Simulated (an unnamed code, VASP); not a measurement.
# In3GaN4 (random wurtzite alloy of GaN and InN): VASP beside the unnamed code, part 2 of 2

Aim: how closely do two programs agree when they are given the same cell, functional and k mesh?  The structure shown is frame 18 of the unnamed code's trajectory.

VASP 6.6.1 and the unnamed code.

So far: The starting structure; the unnamed code: dynamics, LDA.

## 3. VASP: single point, LDA

Level of this step: LDA; plane waves and PAW (Ga_d, N, In_d) (VASP).

The same cell, functional (in two slightly different forms), mesh and smearing now go to VASP, with its own data sets and cutoff.

Lines of VASP's logs that name or quote its potential files are left out.

Input file INCAR:

```
SYSTEM = In3GaN4
PREC = Accurate
ENCUT = 520
EDIFF = 1E-06
NELM = 120
ISMEAR = 0
SIGMA = 0.025
LREAL = Auto
ALGO = Normal
GGA = PW92
NBANDS = 376
LORBIT = 11
LWAVE = .FALSE.
LCHARG = .FALSE.
ISIF = 2
LASPH = .TRUE.
GGA_COMPAT = .FALSE.
NCORE = 2
```

Input file POSCAR:

```
In3GaN4
1.0
   10.3680000000      0.0000000000      0.0000000000
   -5.1840000000      8.9789500000      0.0000000000
    0.0000000000      0.0000000000     11.1470000000
Ga N In
9 36 27
Direct
    0.0103116425      0.0028956615      0.0007804791
    0.9996074588      0.3366763374      0.0049250920
    0.1108134824      0.5550760390      0.2456804521
    0.1138760078      0.5576709972      0.7455189737
    0.1209734800      0.8860056020      0.7450973356
    0.3292809009      0.9994375734      0.9910648605
    0.3388520886      0.0108253192      0.5031936844
    0.4507803788      0.2322320539      0.7593612631
    0.7861235616      0.2321429566      0.2493226877
    0.1005267845      0.2195913776      0.0555306360
    0.0087455874      0.0038144772      0.3043240334
    0.1102471484      0.2095567967      0.5559612452
    0.0095409763      0.9858836501      0.8294518705
    0.1054973518      0.5434599814      0.0758589755
    0.9856614656      0.3467666041      0.3035435543
    0.1150223069      0.5587290273      0.5801830089
    0.0280866170      0.3544178328      0.8197452229
    0.1285269467      0.9117992638      0.0495290213
    0.0019259812      0.6474476414      0.2940611824
    0.1086984861      0.8855489784      0.5574863192
    0.0247207309      0.6768720173      0.8009868126
    0.4308767695      0.1993885699      0.0614335696
    0.3289810340      0.0041040433      0.3254507939
    0.4422376543      0.2067168210      0.5773840495
    0.3286436568      0.0041430234      0.8154481026
    0.4451638924      0.5427583403      0.0700367812
    0.3420258470      0.3330678977      0.3076163990
    0.4498638234      0.5502870603      0.5646810801
    0.3510476356      0.3359301477      0.8017493496
    0.4442997891      0.8962963375      0.0520857630
    0.3206739518      0.6720384900      0.3074280075
    0.4348085494      0.8999604631      0.5667802996
    0.3236787395      0.6609570161      0.8083071678
    0.7930114711      0.2337467076      0.0625818606
    0.6777779169      0.0164161734      0.3079214138
    0.7828260844      0.2261845761      0.5493944559
    0.6879667900      0.0018209256      0.8025118866
    0.7768487726      0.5560895205      0.0626536288
    0.6865726369      0.3229330824      0.3005651745
    0.7702721359      0.5375350124      0.5537274603
    0.6479088740      0.3157830259      0.8053826142
    0.8106581225      0.9041480351      0.0507042254
    0.6621469720      0.6589968760      0.3107741993
    0.7633221522      0.8744452302      0.5652821387
    0.6673635606      0.6702788188      0.8166861039
    0.1134254049      0.2341810568      0.2531533148
    0.9843907110      0.9888238603      0.4926168476
    0.1249773214      0.2123967725      0.7479949762
    0.0079287355      0.3431915759      0.4983493317
    0.0028391900      0.6702231330      0.0067820938
    0.1118652777      0.8791896603      0.2485691217
    0.9882863383      0.6573597136      0.4978738674
    0.4581660892      0.2277326413      0.2569301157
    0.3368747123      0.3302501963      0.9952005024
    0.4339189035      0.5599095663      0.2555934332
    0.3352946830      0.3179659092      0.4974701713
    0.4552920101      0.5579605633      0.7517089800
    0.3337637319      0.6548538526      0.0032205975
    0.4450243970      0.8976105224      0.2444155378
    0.3272638958      0.6563796435      0.5096079663
    0.4545222976      0.8939018482      0.7617027003
    0.6680761027      0.0023944893      0.9942047188
    0.6691637237      0.9992649475      0.5047456715
    0.7867509576      0.2123522238      0.7515923567
    0.6567176461      0.3324553539      0.9957656769
    0.7667446804      0.5506768609      0.2491432672
    0.6559513506      0.3227437507      0.4917825424
    0.7738393566      0.5576709972      0.7515295595
    0.6637660678      0.6746000368      0.0019377411
    0.7821375230      0.8947148609      0.2512873419
    0.6642418791      0.6642090668      0.4932089351
    0.7780632976      0.8748573051      0.7480398313
```

Input file KPOINTS:

```
Automatic mesh
0
Gamma
1 1 1
0 0 0
```

PAW data sets: Ga_d, N and In_d (LDA family, release 64).

Launch:

```bash
$ mpirun -np 8 vasp_gam
```

Numbers of over 12 decimals in the logs are rounded to 6 here.

Output:

```text
[banner, memory and clock lines left out]
running    8 mpi-ranks, on    1 nodes
[...]
|                                                                             |
|               ----> ADVICE to this user running VASP <----                  |
|                                                                             |
|     You enforced a specific xc type in the INCAR file but a different       |
|     [... a line on the potential file left out ...]
|     I HOPE YOU KNOW WHAT YOU ARE DOING!                                     |
|                                                                             |

 LDA part: xc-table for (Slater(with rela. corr.)+PW92), standard interpolation
 POSCAR, INCAR and KPOINTS ok, starting setup
[...]
entering main loop
       N       E                     dE             d eps       ncg     rms          rms(c)
DAV:   1     0.148651189575E+05    0.14865E+05   -0.26545E+05   768   0.302E+03
DAV:   2     0.396404015490E+04   -0.10901E+05   -0.10512E+05   752   0.925E+02
DAV:   3     0.316081355250E+03   -0.36480E+04   -0.34995E+04   824   0.388E+02
DAV:   4    -0.445240128380E+03   -0.76132E+03   -0.72151E+03  1008   0.172E+02
[...]
DAV:  20    -0.446919902788E+03   -0.67581E-05   -0.82175E-05   896   0.396E-02    0.137E-02
DAV:  21    -0.446919902768E+03    0.19805E-07   -0.10358E-05   704   0.248E-02    0.933E-03
DAV:  22    -0.446919902437E+03    0.33063E-06   -0.32397E-06   552   0.128E-02
   1 F= -.44691990E+03 E0= -.44690807E+03  d E =-.236634E-01
```

OUTCAR, selected parts (step 3):

```text
 POSITION                                       TOTAL-FORCE (eV/Angst)
 -----------------------------------------------------------------------------------
      0.09190      0.02600      0.00870         0.458001      0.872151     -0.040443
      8.61860      3.02300      0.05490         0.603164     -0.151142     -0.415829
     -1.72860      4.98400      2.73860        -0.009951     -0.478113      0.286796
     -1.71030      5.00730      8.31030         0.284029     -0.054131      2.002104
     -3.33880      7.95540      8.30560        -0.228734      0.304634      0.371557
     -1.76710      8.97390     11.04740         0.158547      0.183747      0.102370
      3.45710      0.09720      5.60910        -0.235412     -1.658587      0.360838
      3.46980      2.08520      8.46460        -0.071987     -2.256077     -1.192789
      6.94710      2.08440      2.77920         1.282903     -1.469996     -1.453048
     -0.09610      1.97170      0.61900         0.090142      0.154285     -0.283331
      0.07090      0.03425      3.39230        -0.407043     -0.288766      0.243908
      0.05670      1.88160      6.19730        -0.664534      0.742470      0.028899
     -5.01190      8.85220      9.24590         0.233857      0.025500     -2.008304
     -1.72350      4.87970      0.84560         0.400038     -0.021667     -1.095226
[...]
-----------------------------------------------------------------------------------
    total drift:                               -0.074466     -0.062548     -0.022117

  FREE ENERGIE OF THE ION-ELECTRON SYSTEM (eV)
  ---------------------------------------------------
  free  energy   TOTEN  =      -446.9199024371 eV

  energy  without entropy=     -446.8962390510  energy(sigma->0) =     -446.90807074
```

The gap is under twice the smearing width, so the edge states are partly filled and the run can't tell a small gap from a semimetal.

## 4. Comparison

Known differences besides the PAW data sets themselves: the cutoff is 420 eV in the unnamed code and 520 eV in VASP (PREC = Accurate, projectors in real space); the unnamed code makes its cores anew for this functional, VASP keeps those of its LDA data sets. Total energies have different zeros and are not compared.

Forces on 10 of the 72 atoms, picked by the larger force of the two programs (eV/Å; atoms numbered as in POSCAR):

| atom | unnamed code x, y, z | VASP x, y, z |
| --- | --- | --- |
| Ga4 | 0.288, -0.047, 1.974 | 0.284, -0.054, 2.002 |
| Ga8 | -0.064, -2.210, -1.182 | -0.072, -2.256, -1.193 |
| Ga9 | 1.265, -1.437, -1.422 | 1.283, -1.470, -1.453 |
| N15 | 1.983, 0.247, 0.423 | 2.023, 0.252, 0.440 |
| N37 | -1.196, -1.404, 1.034 | -1.203, -1.403, 1.031 |
| N39 | -2.379, 0.882, 0.694 | -2.432, 0.910, 0.713 |
| N42 | -1.812, -0.829, 0.887 | -1.854, -0.851, 0.899 |
| In64 | -0.108, 3.329, -1.011 | -0.117, 3.319, -1.032 |
| In68 | 1.821, -0.816, -0.356 | 1.836, -0.810, -0.348 |
| In72 | 1.755, 2.123, 0.804 | 1.767, 2.113, 0.811 |

The forces differ by 15 meV/Å r.m.s., which is 1.7 % of the r.m.s. force of 0.87 eV/Å (both taken over all components).

## 5. What came out

```yaml
r_m_s_force_difference_single_point_lda: 1.7 % of the r.m.s. force
```

What this shows: The r.m.s. force difference is 1.7 % of the r.m.s. force (single point, LDA), within the 3 % picked in this series as the mark of a large difference. 2 further runs on this material are not shown. How closely two codes agree says nothing of how well the functional describes the real material.

[Lines on the potential files, build, host, timing and source positions are cut from VASP's logs without a mark.]

[Logs are printed without paths, hosts, clocks, repeated set-up lines and the standing remarks that a program may print on its own settings, such as how far it seeks lower states.]

[Hosts, paths, dates, database ids (printed as entryN), source tags and the programs' standing remarks are cut or masked in the printed files.]
